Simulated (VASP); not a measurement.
Consider the following.

```
CELL_PARAMETERS angstrom
      3.54025     0.00000     0.00000
      0.00000     3.54025     0.01770
      0.00000     0.01770     3.54025
ATOMIC_POSITIONS crystal
  Fe 0.00000 0.00000 0.00000
  Ni 0.00000 0.50000 0.50000
  Ni 0.50000 0.00000 0.50000
  Ni 0.50000 0.50000 0.00000
```
Starting moments (μB, in the order of the record's atoms Fe Ni Ni Ni): 2.9 0.6 0.6 0.6.

All values below come from PBE GGA, VASP's PBE PAW potentials (set 64) (plane waves; VASP). Settings: 480 eV cut-off, 8×8×8 Γ-centred mesh, first-order Methfessel-Paxton smearing of 0.10 eV, potentials Fe Ni.

Task: Give the stress tensor in GPa (positive for a compressed cell).

Result: 
```
 0.55   0.00   0.00
 0.00   0.60  -1.25
 0.00  -1.25   0.60
```
The pressure is its mean diagonal, 0.58 GPa.

The compound is Ni3Fe in the L1_2 structure. This cell was strained or had an atom moved on purpose.
